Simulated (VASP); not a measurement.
Computed with PBEsol GGA, VASP's PBE PAW potentials (set 64) (plane waves; VASP).

The input files of a VASP run:

File KPOINTS:
```
k-points along high-symmetry lines
8
Line-mode
Reciprocal
  0.000000   0.000000   0.000000 ! GAMMA
  0.500000   0.500000   0.000000 ! Y

  0.500000   0.500000   0.000000 ! Y
  0.500000   0.500000   0.000000 ! C_0

  0.500000  -0.500000   0.000000 ! SIGMA_0
  0.000000   0.000000   0.000000 ! GAMMA

  0.000000   0.000000   0.000000 ! GAMMA
  0.000000   0.000000   0.500000 ! Z

  0.000000   0.000000   0.500000 ! Z
  0.500000  -0.500000   0.500000 ! A_0

  0.500000   0.500000   0.500000 ! E_0
  0.500000   0.500000   0.500000 ! T

  0.500000   0.500000   0.500000 ! T
  0.500000   0.500000   0.000000 ! Y

  0.000000   0.000000   0.000000 ! GAMMA
  0.500000  -0.000000   0.000000 ! S

  0.500000  -0.000000   0.000000 ! S
  0.500000  -0.000000   0.500000 ! R

  0.500000  -0.000000   0.500000 ! R
  0.000000   0.000000   0.500000 ! Z

  0.000000   0.000000   0.500000 ! Z
  0.500000   0.500000   0.500000 ! T
```

INCAR:
```
ALGO  =  Normal
EDIFF  =  1E-7
ENCUT  =  520
GGA  =  PS
ICHARG  =  11
ISMEAR  =  0
ISPIN  =  2
LASPH  =  .TRUE.
LCHARG  =  .FALSE.
LMAXMIX  =  4
LORBIT  =  11
LREAL  =  .FALSE.
LWAVE  =  .FALSE.
MAGMOM  =  4.5 -4.5 -0.0 0.0 0.0 -0.0
NELM  =  100
PREC  =  Accurate
SIGMA  =  0.05
SYSTEM  =  MnF2
```

File POSCAR:
```
MnF2
1
    4.8456350247     0.0000000000     0.0000000000
    0.0000000000     4.8456350247     0.0000000000
    0.0000000000     0.0000000000     3.2805016993
Mn F
2 4
Direct
  0.0000000000   0.0000000000   0.0000000000
  0.5000000000   0.5000000000   0.5000000000
  0.3035984944   0.3035984944   0.0000000000
  0.8035984944   0.1964015056   0.5000000000
  0.1964015056   0.8035984944   0.5000000000
  0.6964015056   0.6964015056   0.0000000000
```

POTCAR, in this order: Mn_pv F (PBE.64 set). Program: vasp_std. Read from the step before: CHGCAR.

Output of the run:

OSZICAR:
```
       N       E                     dE             d eps       ncg     rms          rms(c)
DAV:   1     0.664210724946E+03    0.66421E+03   -0.31527E+04 11648   0.191E+03
DAV:   2     0.217563637773E+02   -0.64245E+03   -0.61659E+03 12832   0.543E+02
DAV:   3    -0.391690380644E+02   -0.60925E+02   -0.60260E+02 12448   0.173E+02
DAV:   4    -0.406363271772E+02   -0.14673E+01   -0.14661E+01 12480   0.282E+01
DAV:   5    -0.406629588731E+02   -0.26632E-01   -0.26630E-01 12200   0.396E+00
DAV:   6    -0.406637725722E+02   -0.81370E-03   -0.81369E-03 12616   0.668E-01
DAV:   7    -0.406638054213E+02   -0.32849E-04   -0.32849E-04 12688   0.130E-01
DAV:   8    -0.406638069558E+02   -0.15345E-05   -0.15345E-05 12352   0.264E-02
DAV:   9    -0.406638070362E+02   -0.80356E-07   -0.80332E-07 10256   0.584E-03
   1 F= -.40663807E+02 E0= -.40663807E+02  d E =-.393510E-22  mag=     0.0000
```

OUTCAR:
```



 magnetization (x)

# of ion       s       p       d       tot
------------------------------------------
    1        0.017   0.016   4.484   4.516
    2       -0.017  -0.016  -4.484  -4.516
    3       -0.002  -0.028   0.000  -0.030
    4        0.002   0.028   0.000   0.030
    5        0.002   0.028   0.000   0.030
    6       -0.002  -0.028   0.000  -0.030
--------------------------------------------------
tot         -0.000   0.000   0.000  -0.000
```
(Selected blocks of OUTCAR.)

**OUTCAR**
```
 val. band max:        2.8997983822   @ k =   0.5000   0.0000   0.0000

 cond. band min:       4.9514519410   @ k =   0.0000   0.0000   0.0000



 spin component 1

 k-point     1 :       0.0000    0.0000    0.0000
  band No.  band energies     occupation
      1     -46.4587      1.00000
      2     -46.3925      1.00000
      3     -46.3847      1.00000
      4     -41.6079      1.00000
      5     -41.5487      1.00000
      6     -41.5416      1.00000
      7     -21.1870      1.00000
      8     -20.6311      1.00000
      9     -20.6108      1.00000
     10     -20.5516      1.00000
     11      -4.8172      1.00000
     12      -3.8056      1.00000
     13      -3.3517      1.00000
     14      -3.2064      1.00000
     15      -2.7758      1.00000
     16      -2.7357      1.00000
     17      -2.7147      1.00000
     18      -2.6903      1.00000
     19      -1.7749      1.00000
     20      -1.3932      1.00000
     21      -1.3758      1.00000
     22      -1.0688      1.00000
     23       1.1604      1.00000
     24       1.4203      1.00000
     25       1.5994      1.00000
     26       2.5133      1.00000
     27       2.8282      1.00000
     28       4.9515      0.00000
     29       5.3492      0.00000
     30       5.8712      0.00000
     31       5.8875      0.00000
     32       6.8854      0.00000

 k-point     2 :       0.0714    0.0714    0.0000
  band No.  band energies     occupation
      1     -46.4586      1.00000
      2     -46.3925      1.00000
      3     -46.3847      1.00000
      4     -41.6079      1.00000
      5     -41.5487      1.00000
      6     -41.5416      1.00000
      7     -21.1749      1.00000
      8     -20.6437      1.00000
      9     -20.6123      1.00000
     10     -20.5509      1.00000
     11      -4.7778      1.00000
     12      -3.7906      1.00000
     13      -3.3305      1.00000
     14      -3.2083      1.00000
     15      -2.8249      1.00000
...
```

The density is held fixed in this step, so its total energy and stress have no physical meaning.

The compound is MnF2 in the rutile structure. It was relaxed first.
